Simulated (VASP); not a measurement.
The cell holds one KCl (rock salt) (100) slab, with vacuum along c, ions free to move until forces fall under 0.03 eV/Å, no reconstruction beyond this cell, dipole correction on. Ionisation potential and electron affinity count from the cell's own band edges, surface states included.

Here is the system:

```xyz
12
Lattice="4.5122 0.0000 0.0000 0.0000 4.5122 0.0000 0.0000 0.0000 34.3614" Properties=species:S:1:pos:R:3 pbc="T T T"
Cl     0.0000     2.2561     9.1876
Cl     0.0000     2.2561    15.5860
Cl     2.2561     0.0000    12.3861
Cl     0.0000     2.2561    21.9752
Cl     2.2561     0.0000    18.7754
Cl     2.2561     0.0000    25.1737
K      2.2561     0.0000     9.2300
K      0.0000     2.2561    12.3901
K      2.2561     0.0000    15.5858
K      0.0000     2.2561    18.7755
K      2.2561     0.0000    21.9713
K      0.0000     2.2561    25.1313
```

These are PBE GGA, VASP's PBE PAW potentials (set 64) (plane waves; VASP) values and carry that method's errors. Settings: 400 eV cut-off, 5×5×1 Γ-centred mesh, Gaussian smearing of 0.050 eV, potentials Cl K_sv.

Slab and bulk use different k-meshes, so the surface energy is good to a few per cent at best.

Problem. Predict its surface energy, ionisation potential, electron affinity, band gap (on the k-mesh).

Solution. 
```json
{
 "surface_energy": "0.12 J/m²",
 "ionisation_potential": "6.21 eV",
 "electron_affinity": "1.29 eV",
 "band gap (on the k-mesh)": "4.91 eV"
}
```

The cell is a thin slab with vacuum, built from KCl (rock salt): (100) face.
